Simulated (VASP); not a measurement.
Method: PBEsol GGA, VASP's PBE PAW potentials (set 64) (plane waves; VASP 6.6.1).

VASP input:

File KPOINTS:
```
Automatic mesh
0
Gamma
9 9 6
0 0 0
```

**POSCAR**
```
PtTe2
1.0
  2.0631481508  -3.5734770313   0.0000000000
  2.0631481508   3.5734770313   0.0000000000
  0.0000000000   0.0000000000   5.2153994430
Te Pt
2 1
Direct
  0.3333330000   0.6666670000   0.2628471559
  0.6666670000   0.3333330000   0.7371528441
  0.0000000000   0.0000000000   1.0000000000
```

**INCAR**
```
ALGO=Normal
EDIFF=1E-7
EDIFFG=-0.01
ENCUT=520
GGA=PS
IBRION=2
ISIF=4
ISMEAR=1
LASPH=.TRUE.
LCHARG=.FALSE.
LMAXMIX=6
LREAL=.FALSE.
LWAVE=.FALSE.
NELM=100
NSW=30
PREC=Accurate
SIGMA=0.1
SYSTEM=PtTe2
```

POTCAR, in this order: Te Pt (PBE.64 set). Program: vasp_std.

The resulting files:

**OUTCAR**
```
 ion  position               nearest neighbor table
   1  0.333  0.667  0.263-   3 2.75   3 2.75   3 2.75   2 3.43   2 3.43   2 3.43   2 3.63   2 3.63
                             2 3.63
   2  0.667  0.333  0.737-   3 2.75   3 2.75   3 2.75   1 3.43   1 3.43   1 3.43   1 3.63   1 3.63
                             1 3.63
   3  0.000  0.000  0.000-   1 2.75   2 2.75   2 2.75   1 2.75   2 2.75   1 2.75
  LATTYP: Found a hexagonal cell.
 ALAT       =     4.1262959643
 C/A-ratio  =     1.2639421622
 Subroutine PRICEL returns:
 Original cell was already a primitive cell.
 Subroutine GETGRP returns: Found 12 space group operations
The static configuration has the point symmetry D_3d.
The dynamic configuration has the point symmetry D_3d.
 Subroutine INISYM returns: Found 12 space group operations
 Subroutine IBZKPT returns following result:
 Found     62 irreducible k-points:

 Following reciprocal coordinates:
            Coordinates               Weight
  0.000000  0.000000  0.000000      1.000000
  0.111111  0.000000  0.000000      6.000000
  0.222222 -0.000000  0.000000      6.000000
  0.333333 -0.000000  0.000000      6.000000
  0.444444 -0.000000  0.000000      6.000000
  0.111111  0.111111  0.000000      6.000000
  0.222222  0.111111  0.000000     12.000000
  0.333333  0.111111  0.000000     12.000000
  0.444444  0.111111  0.000000      6.000000
  0.222222  0.222222  0.000000      6.000000
  0.333333  0.222222  0.000000     12.000000
  0.333333  0.333333  0.000000      2.000000
  0.000000  0.000000  0.166667      2.000000
  0.111111  0.000000  0.166667      6.000000
  0.000000  0.111111  0.166667      6.000000
  0.222222 -0.000000  0.166667      6.000000
 -0.000000  0.222222  0.166667      6.000000
  0.333333 -0.000000  0.166667      6.000000
 -0.000000  0.333333  0.166667      6.000000
  0.444444 -0.000000  0.166667      6.000000
 -0.000000  0.444444  0.166667      6.000000
  0.111111  0.111111  0.166667     12.000000
  0.222222  0.111111  0.166667     12.000000
 -0.111111  0.333333  0.166667     12.000000
  0.333333  0.111111  0.166667     12.000000
 -0.111111  0.444444  0.166667     12.000000
  0.444444  0.111111  0.166667     12.000000
  0.222222  0.222222  0.166667     12.000000
  0.333333  0.222222  0.166667     12.000000
 -0.222222 -0.444444  0.166667     12.000000
  0.333333  0.333333  0.166667      4.000000
  0.000000  0.000000  0.333333      2.000000
  0.111111  0.000000  0.333333      6.000000
  0.000000  0.111111  0.333333      6.000000
  0.222222 -0.000000  0.333333      6.000000
 -0.000000  0.222222  0.333333      6.000000
  0.333333 -0.000000  0.333333      6.000000
 -0.000000  0.333333  0.333333      6.000000
  0.444444 -0.000000  0.333333      6.000000
 -0.000000  0.444444  0.333333      6.000000
   k-points           NKPTS =     62   k-points in BZ     NKDIM =     62   number of bands    NBANDS=     15
   number of dos      NEDOS =    301   number of ions     NIONS =      3
   total plane-waves  NPLWV =  40960
   dimension x,y,z NGX =    32 NGY =   32 NGZ =   40
   dimension x,y,z NGXF=    64 NGYF=   64 NGZF=   80
   ions per type =               2   1
   PREC   = accura    normal or accurate (medium, high low for compatibility)
   ISTART =      0    job   : 0-new  1-cont  2-samecut
   ICHARG =      2    charge: 1-file 2-atom 10-const
   ISPIN  =      1    spin polarized calculation?
   LNONCOLLINEAR =      F non collinear calculations
   LSORBIT =      F    spin-orbit coupling
   INIWAV =      1    electr: 0-lowe 1-rand  2-diag
   ENCUT  =  520.0 eV  38.22 Ry    6.18 a.u.   7.67  7.67  9.70*2*pi/ulx,y,z
   NELM   =    100;   NELMIN=  2; NELMDL= -5     # of ELM steps
...
```

File OSZICAR:
```
       N       E                     dE             d eps       ncg     rms          rms(c)
DAV:   1     0.106998043980E+03    0.10700E+03   -0.93786E+03  1876   0.124E+03
DAV:   2    -0.110838796891E+02   -0.11808E+03   -0.11537E+03  2413   0.215E+02
DAV:   3    -0.155751455282E+02   -0.44913E+01   -0.44620E+01  2238   0.449E+01
DAV:   4    -0.156357713755E+02   -0.60626E-01   -0.60605E-01  2530   0.554E+00
DAV:   5    -0.156366975202E+02   -0.92614E-03   -0.92614E-03  2288   0.564E-01    0.123E+01
DAV:   6    -0.153584600638E+02    0.27824E+00   -0.29469E+00  1909   0.153E+01    0.826E+00
DAV:   7    -0.152151803568E+02    0.14328E+00   -0.69318E-01  1902   0.846E+00    0.369E+00
DAV:   8    -0.151895744320E+02    0.25606E-01   -0.84641E-02  2028   0.216E+00    0.112E+00
DAV:   9    -0.151867201204E+02    0.28543E-02   -0.97312E-03  2098   0.903E-01    0.642E-01
DAV:  10    -0.151866493351E+02    0.70785E-04   -0.15309E-03  2077   0.271E-01    0.977E-02
DAV:  11    -0.151865643617E+02    0.84973E-04   -0.47330E-04  2084   0.190E-01    0.292E-02
DAV:  12    -0.151865655496E+02   -0.11878E-05   -0.30634E-05  2049   0.470E-02    0.391E-02
DAV:  13    -0.151865658312E+02   -0.28160E-06   -0.28769E-06  2182   0.140E-02    0.828E-03
DAV:  14    -0.151865646139E+02    0.12173E-05   -0.38642E-06  1979   0.189E-02    0.263E-03
DAV:  15    -0.151865646586E+02   -0.44663E-07   -0.25158E-07  1692   0.324E-03
   1 F= -.15186565E+02 E0= -.15186422E+02  d E =-.151866E+02
       N       E                     dE             d eps       ncg     rms          rms(c)
DAV:   1    -0.152149121762E+02   -0.28348E-01   -0.13192E+00  1888   0.734E+00    0.908E-01
DAV:   2    -0.152136136304E+02    0.12985E-02   -0.38113E-02  2049   0.134E+00    0.349E-01
DAV:   3    -0.152125804904E+02    0.10331E-02   -0.16000E-03  2442   0.313E-01    0.203E-01
DAV:   4    -0.152122159047E+02    0.36459E-03   -0.10200E-03  2098   0.231E-01    0.959E-02
DAV:   5    -0.152122092990E+02    0.66057E-05   -0.14376E-04  2000   0.104E-01    0.310E-02
DAV:   6    -0.152122104445E+02   -0.11455E-05   -0.13297E-05  2190   0.283E-02    0.123E-02
DAV:   7    -0.152122105813E+02   -0.13684E-06   -0.10350E-06  2042   0.772E-03    0.167E-03
DAV:   8    -0.152122105520E+02    0.29359E-07   -0.71059E-08  1098   0.217E-03
   2 F= -.15212211E+02 E0= -.15211956E+02  d E =-.256459E-01
       N       E                     dE             d eps       ncg     rms          rms(c)
DAV:   1    -0.152328777504E+02   -0.20667E-01   -0.26898E+00  1867   0.104E+01    0.139E+00
DAV:   2    -0.152298576317E+02    0.30201E-02   -0.78173E-02  2042   0.195E+00    0.512E-01
DAV:   3    -0.152277454036E+02    0.21122E-02   -0.33658E-03  2423   0.459E-01    0.295E-01
DAV:   4    -0.152269617794E+02    0.78362E-03   -0.22363E-03  2049   0.338E-01    0.151E-01
DAV:   5    -0.152269453404E+02    0.16439E-04   -0.30049E-04  2014   0.152E-01    0.473E-02
DAV:   6    -0.152269475577E+02   -0.22173E-05   -0.27840E-05  2218   0.405E-02    0.200E-02
DAV:   7    -0.152269477144E+02   -0.15674E-06   -0.23357E-06  2077   0.119E-02    0.300E-03
DAV:   8    -0.152269477150E+02   -0.61118E-09   -0.11367E-07  1252   0.256E-03
   3 F= -.15226948E+02 E0= -.15226767E+02  d E =-.403831E-01
       N       E                     dE             d eps       ncg     rms          rms(c)
DAV:   1    -0.152270675028E+02   -0.11979E-03   -0.16995E-02  1895   0.825E-01    0.112E-01
DAV:   2    -0.152270430785E+02    0.24424E-04   -0.49683E-04  2007   0.157E-01    0.405E-02
DAV:   3    -0.152270300205E+02    0.13058E-04   -0.24192E-05  2395   0.395E-02    0.233E-02
DAV:   4    -0.152270259632E+02    0.40573E-05   -0.14446E-05  2056   0.273E-02    0.133E-02
DAV:   5    -0.152270259716E+02   -0.83919E-08   -0.21960E-06  1965   0.133E-02    0.374E-03
DAV:   6    -0.152270261100E+02   -0.13837E-06   -0.18543E-07  1134   0.345E-03    0.133E-03
DAV:   7    -0.152270261236E+02   -0.13673E-07   -0.24170E-08   958   0.130E-03
   4 F= -.15227026E+02 E0= -.15226846E+02  d E =-.404615E-01
       N       E                     dE             d eps       ncg     rms          rms(c)
DAV:   1    -0.152298520905E+02   -0.28260E-02   -0.10712E-01  1902   0.235E+00    0.288E-01
DAV:   2    -0.152282624857E+02    0.15896E-02   -0.47703E-03  2077   0.546E-01    0.170E-01
DAV:   3    -0.152279537612E+02    0.30872E-03   -0.68806E-04  2140   0.234E-01    0.718E-02
DAV:   4    -0.152278466204E+02    0.10714E-03   -0.30432E-04  2147   0.126E-01    0.554E-02
DAV:   5    -0.152278429537E+02    0.36666E-05   -0.29720E-05  2014   0.412E-02    0.909E-03
DAV:   6    -0.152278430200E+02   -0.66228E-07   -0.22394E-06  2318   0.120E-02    0.580E-03
DAV:   7    -0.152278430928E+02   -0.72864E-07   -0.32309E-07  1627   0.513E-03
   5 F= -.15227843E+02 E0= -.15227674E+02  d E =-.816969E-03
       N       E                     dE             d eps       ncg     rms          rms(c)
DAV:   1    -0.152284429291E+02   -0.59991E-03   -0.26714E-02  1909   0.117E+00    0.142E-01
DAV:   2    -0.152280489608E+02    0.39397E-03   -0.11789E-03  2077   0.272E-01    0.841E-02
DAV:   3    -0.152279724416E+02    0.76519E-04   -0.17052E-04  2147   0.117E-01    0.358E-02
DAV:   4    -0.152279459898E+02    0.26452E-04   -0.75193E-05  2154   0.627E-02    0.275E-02
DAV:   5    -0.152279450920E+02    0.89780E-06   -0.73713E-06  2007   0.205E-02    0.450E-03
DAV:   6    -0.152279451156E+02   -0.23661E-07   -0.55514E-07  2231   0.602E-03
   6 F= -.15227945E+02 E0= -.15227784E+02  d E =-.918992E-03
```

### OUTCAR
```
------------------------ aborting loop because EDIFF is reached ----------------------------------------
  FORCE on cell =-STRESS in cart. coord.  units (eV):
  Direction    XX          YY          ZZ          XY          YZ          ZX
  --------------------------------------------------------------------------------------
  Total       -1.2710437     -1.2710435     -1.2688855     -0.0000000      0.0000000     -0.0000000
  in kB      -26.4808599    -26.4808560    -26.4358956     -0.0000000      0.0000000     -0.0000000
  external PRESSURE =     -26.4658705 kB  Pullay stress =       0.0000000 kB
  volume of cell :       76.90
      direct lattice vectors                 reciprocal lattice vectors
     2.034749846 -3.524289852  0.000000000     0.245730452 -0.141872553  0.000000000
     2.034749846  3.524289852 -0.000000000     0.245730452  0.141872553  0.000000000
    -0.000000000  0.000000000  5.361994233     0.000000000  0.000000000  0.186497776
  FREE ENERGIE OF THE ION-ELECTRON SYSTEM (eV)
  ---------------------------------------------------
  free  energy   TOTEN  =       -15.2279451156 eV

  energy  without entropy=      -15.2274620232  energy(sigma->0) =      -15.22778408

 reached required accuracy - stopping structural energy minimisation
```
(Selected blocks of OUTCAR.)

CONTCAR:
```
PtTe2
   1.00000000000000
     2.0347498463185394   -3.5242898515876400    0.0000000000000000
     2.0347498463185394    3.5242898515876400   -0.0000000000000000
    -0.0000000000000000    0.0000000000000000    5.3619942333822044
  Te              Pt
     2     1
Direct
     0.3333330000000032    0.6666669999999968    0.2515877681330805
     0.6666669999999968    0.3333330000000032    0.7484122318669195
     0.0000000000000000    1.0000000000000000    0.0000000000000000
```

The compound is PtTe2 in the 1T layered structure. This cell is one point of a volume scan, at 1.06 of the reference volume. Symmetry was kept, so distortions that lower it aren't found.
